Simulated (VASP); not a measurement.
# Sr3Sc2Fe2As2O5 with r2SCAN: from relaxation to properties, part 3 of 8

Aim: relax Sr3Sc2Fe2As2O5 with r2SCAN, compute its properties on that cell and hold them against experiment. The start is a computed cell from the Materials Project.

VASP 6.6.1; r2SCAN, spin-polarised from a ferromagnetic start; plane waves and PAW (Sr_sv, Sc_sv, Fe, As, O).

Still holding for the runs below: The magnetic state follows from one typed start and may not be the lowest.

So far, moment of the cell, from the last line of the log (μB): step 2 (relaxing cell and atoms (r2SCAN)) 7.11. The relaxed cell has a = 4.087, c = 27.451 Å (conventional setting).

## Step 3: Second relaxation

The basis stayed that of the start cell while the cell moved. A rerun from the cell reached resets it; the error of the finite cutoff stays.

INCAR reads:

```
SYSTEM = Sr3Sc2Fe2As2O5
PREC = Accurate
ENCUT = 520
EDIFF = 1E-06
NELM = 100
ISMEAR = 0
SIGMA = 0.05
LREAL = .FALSE.
ALGO = Normal
METAGGA = R2SCAN
LASPH = .TRUE.
NBANDS = 79
ISPIN = 2
MAGMOM = 0 0 0 0 0 3 3 0 0 0 0 0 0 0
LMAXMIX = 4
LORBIT = 11
LWAVE = .FALSE.
LCHARG = .FALSE.
KPAR = 8
IBRION = 2
NSW = 60
ISIF = 3
EDIFFG = -0.01
```

POSCAR reads:

```
Sr3Sc2Fe2As2O5
1.0
    0.0000000000     -4.0866801128      0.0000000000
   -4.0866801128      0.0000000000      0.0000000000
    2.0433400564     -2.0433400564    -13.7254649647
Sr Sc Fe As O
3 2 2 2 5
Direct
    0.5000000000      0.5000000000      0.0000000000
    0.6367726140      0.3632273860      0.7264547721
    0.3632273860      0.6367726140      0.2735452279
    0.9277614700      0.0722385300      0.1444770599
    0.0722385300      0.9277614700      0.8555229401
    0.7500000000      0.7500000000      0.5000000000
    0.2500000000      0.2500000000      0.5000000000
    0.8031938149      0.1968061851      0.3936123702
    0.1968061851      0.8031938149      0.6063876298
    0.9182618949      0.5817381051      0.1634762102
    0.4182618949      0.0817381051      0.1634762102
    0.0817381051      0.4182618949      0.8365237898
    0.5817381051      0.9182618949      0.8365237898
    0.0000000000      0.0000000000      0.0000000000
```

KPOINTS reads:

```
Automatic mesh
0
Gamma
7 7 7
0 0 0
```

PAW data sets: Sr_sv, Sc_sv, Fe, As and O (PBE family, release 64).

The run is started by

```sh
$ mpirun -np 8 vasp_std
```

The program printed:

```text
[banner, memory and clock lines left out]
running    8 mpi-ranks, on    1 nodes
 distrk:  each k-point on    1 cores,    8 groups
 distr:  one band on    1 cores,    1 groups

 POSCAR found type information on POSCAR SrScFeAsO
 POSCAR found :  5 types and      14 ions
 [... a notice as in an earlier step ...]

 [... a notice as in an earlier step ...]

 LDA part: xc-table for (None), standard interpolation
 POSCAR, INCAR and KPOINTS ok, starting setup
 FFT: planning ... GRIDC
 FFT: planning ... GRID_SOFT
 FFT: planning ... GRID
 WAVECAR not read
 entering main loop
       N       E                     dE             d eps       ncg     rms          rms(c)
DAV:   1     0.139807643674E+04    0.13981E+04   -0.47116E+04 12640   0.143E+03
DAV:   2     0.217252922646E+02   -0.13764E+04   -0.13002E+04 12640   0.460E+02
DAV:   3    -0.213014835900E+03   -0.23474E+03   -0.22453E+03 17765   0.185E+02
DAV:   4    -0.239170158502E+03   -0.26155E+02   -0.25540E+02 21688   0.700E+01
DAV:   5    -0.241177414746E+03   -0.20073E+01   -0.19139E+01 24016   0.156E+01    0.473E+01
DAV:   6    -0.233037599221E+03    0.81398E+01   -0.26393E+02 20184   0.951E+01    0.100E+02
DAV:   7    -0.189019303752E+03    0.44018E+02   -0.11987E+02 18994   0.635E+01    0.200E+01
DAV:   8    -0.191145891217E+03   -0.21266E+01   -0.20883E+01 21112   0.240E+01    0.160E+01
DAV:   9    -0.190520116539E+03    0.62577E+00   -0.23636E+00 19168   0.969E+00    0.811E+00
DAV:  10    -0.190338774008E+03    0.18134E+00   -0.12567E+00 19744   0.833E+00    0.264E+00
DAV:  11    -0.190426284891E+03   -0.87511E-01   -0.35908E-01 17882   0.283E+00    0.128E+00
DAV:  12    -0.190442192240E+03   -0.15907E-01   -0.56527E-02 21040   0.117E+00    0.766E-01
DAV:  13    -0.190447397062E+03   -0.52048E-02   -0.68037E-03 20459   0.415E-01    0.636E-01
DAV:  14    -0.190447582550E+03   -0.18549E-03   -0.28603E-03 19640   0.519E-01    0.316E-01
DAV:  15    -0.190448848556E+03   -0.12660E-02   -0.13869E-03 21378   0.256E-01    0.224E-01
DAV:  16    -0.190449264076E+03   -0.41552E-03   -0.78896E-04 21008   0.245E-01    0.128E-01
DAV:  17    -0.190449473976E+03   -0.20990E-03   -0.58769E-04 19576   0.119E-01    0.748E-02
DAV:  18    -0.190449479290E+03   -0.53143E-05   -0.14384E-04 21976   0.955E-02    0.262E-02
DAV:  19    -0.190449484181E+03   -0.48911E-05   -0.41349E-05 18352   0.237E-02    0.184E-02
DAV:  20    -0.190449482879E+03    0.13019E-05   -0.52936E-06 17224   0.143E-02    0.110E-02
DAV:  21    -0.190449482267E+03    0.61262E-06   -0.12557E-06 11560   0.723E-03
   1 F= -.19044948E+03 E0= -.19044689E+03  d E =-.190449E+03  mag=     7.1071
 curvature:   0.00 expect dE= 0.000E+00 dE for cont linesearch  0.000E+00
 trial: gam= 0.00000 g(F)=  0.699E-05 g(S)=  0.142E-04 ort = 0.000E+00 (trialstep = 0.100E+01)
 search vector abs. value=  0.212E-04
 reached required accuracy - stopping structural energy minimisation
```

Run time: 8.5 min. Hardware: 8 MPI ranks of Intel Xeon 6975P-C (Granite Rapids), shared host; peak memory 9.2 GiB.

Parts of OUTCAR (step 3):

```text
  LATTYP: Found a body centered tetragonal cell.
 ALAT       =     4.0866801128
 C/A-ratio  =     6.7171711932

The static configuration has the point symmetry D_4h.

 Found     40 irreducible k-points:

   dimension x,y,z NGX =    30 NGY =   30 NGZ =  108
   dimension x,y,z NGXF=    60 NGYF=   60 NGZF=  216

   ENCUT  =  520.0 eV  38.22 Ry    6.18 a.u.   7.60  7.60 26.08*2*pi/ulx,y,z

   NELECT =     108.0000    total number of electrons

 E-fermi :   4.2335

 spin component 1
 k-point     1 :       0.0000    0.0000    0.0000
  band No.  band energies     occupation
    ...
     52       1.9155      1.00000
     53       1.9155      1.00000
     54       2.5601      1.00000
     55       2.5601      1.00000
     56       3.8950      1.00000
     57       5.0080      0.00000
     58       5.0080      0.00000
     59       6.8673      0.00000
     60       6.9107      0.00000
     61       6.9767      0.00000
    ...

 k-point     2 :       0.1429    0.0000   -0.0000
  band No.  band energies     occupation
    ...
     52       1.7464      1.00000
     53       1.7834      1.00000
     54       1.8419      1.00000
     55       2.8976      1.00000
     56       3.8996      1.00000
     57       4.2666      0.17454
     58       4.9400      0.00000
     59       7.0406      0.00000
     60       7.0808      0.00000
     61       7.2295      0.00000
    ...

 k-point     3 :       0.2857    0.0000    0.0000
  band No.  band energies     occupation
    ...
     53       1.3960      1.00000
     54       1.4237      1.00000
     55       3.4629      1.00000
     56       3.5550      1.00000
     57       3.8079      1.00000
     58       4.7438      0.00000
     59       7.1835      0.00000
     60       7.3104      0.00000
     61       7.6153      0.00000
     62       7.6632      0.00000
    ...

 k-point     4 :       0.4286    0.0000   -0.0000
  band No.  band energies     occupation
    ...
     53       1.1152      1.00000
     54       1.2956      1.00000
     55       3.3835      1.00000
     56       3.5625      1.00000
     57       3.9994      1.00000
     58       4.4305      0.00000
     59       7.3426      0.00000
     60       7.5980      0.00000
     61       7.6627      0.00000
     62       7.7354      0.00000
    ...

  Total        0.0327941      0.0327941      0.0444363      0.0000000      0.0000000      0.0000000
  in kB        0.2292123      0.2292123      0.3105846      0.0000000      0.0000000      0.0000000
  external PRESSURE =       0.2563364 kB  Pullay stress =       0.0000000 kB

  energy-cutoff  :      520.00
  volume of cell :      229.23
      direct lattice vectors                 reciprocal lattice vectors
     0.000000000 -4.086680113  0.000000000     0.000000000 -0.244697400  0.036428638
    -4.086680113  0.000000000  0.000000000    -0.244697400  0.000000000 -0.036428638
     2.043340056 -2.043340056-13.725464965     0.000000000  0.000000000 -0.072857277

 POSITION                                       TOTAL-FORCE (eV/Angst)
 -----------------------------------------------------------------------------------
     -2.04334     -2.04334      0.00000         0.000000     -0.000000      0.000000
      0.00000     -4.08668     -9.97093        -0.000000      0.000000     -0.001902
     -2.04334     -2.04334     -3.75454         0.000000     -0.000000      0.001902
     -0.00000     -4.08668     -1.98301        -0.000000      0.000000     -0.003325
     -2.04334     -2.04334    -11.74245         0.000000     -0.000000      0.003325
     -2.04334     -4.08668     -6.86273         0.000000      0.000000      0.000000
      0.00000     -2.04334     -6.86273        -0.000000     -0.000000      0.000000
      0.00000     -4.08668     -5.40251         0.000000     -0.000000     -0.005264
     -2.04334     -2.04334     -8.32295        -0.000000      0.000000      0.005264
     -2.04334     -4.08668     -2.24379        -0.000000      0.000000     -0.003876
      0.00000     -2.04334     -2.24379        -0.000000      0.000000     -0.003876
      0.00000     -2.04334    -11.48168         0.000000     -0.000000      0.003876
     -2.04334     -4.08668    -11.48168         0.000000     -0.000000      0.003876
      0.00000      0.00000      0.00000         0.000000     -0.000000      0.000000
 -----------------------------------------------------------------------------------
    total drift:                               -0.000000      0.000000      0.000000

  FREE ENERGIE OF THE ION-ELECTRON SYSTEM (eV)
  ---------------------------------------------------
  free  energy   TOTEN  =      -190.4494822667 eV

  energy  without entropy=     -190.4442946430  energy(sigma->0) =     -190.44688845

 total charge
# of ion       s       p       d       tot
------------------------------------------
    1        1.993   5.857   0.139   7.989
    2        2.008   5.887   0.234   8.129
    3        2.008   5.887   0.234   8.129
    4        2.226   6.283   1.134   9.643
    5        2.226   6.283   1.134   9.643
    6        0.375   0.433   6.058   6.865
    7        0.375   0.433   6.058   6.865
    8        1.198   1.648   0.036   2.882
    9        1.198   1.648   0.036   2.882
   10        1.563   3.507   0.000   5.070
   11        1.563   3.507   0.000   5.070
   12        1.563   3.507   0.000   5.070
   13        1.563   3.507   0.000   5.070
   14        1.564   3.506   0.000   5.070
--------------------------------------------------
tot         21.423  51.892  15.060  88.376

[... 4 parts as in an earlier step ...]

[... 11 further parts left out ...]
```

Little changed from the start: no atom moved by 0.005 Å and no cell edge by 0.1 %.

This step gave:

```
free energy (TOTEN)             : -190.4495 eV
energy at zero smearing         : -190.4469 eV
Fermi energy                    : 4.234 eV
pressure                        : 0.02563 GPa
SCF cycles over all ionic steps : 21
```

It ends with a largest force of 0.005 eV/Å and a pressure of 0.03 GPa. The volume moved by under 0.01 %: the run met its threshold at the first step.

(Continued in part 4 of 8.)

[Lines on the potential files, build, host, timing and source positions are cut from VASP's logs without a mark.]

[Logs are printed without paths, hosts, clocks, repeated set-up lines and the standing remarks that a program may print on its own settings, such as how far it seeks lower states.]

[Hosts, paths, dates, database ids (printed as entryN), source tags and the programs' standing remarks are cut or masked in the printed files.]

[A measured line is paired with the nearest computed mode of its activity, which favours agreement.]

[In band tables of VASP the shares of atoms and orbitals are scaled to a sum of 1 inside the atoms' spheres.]
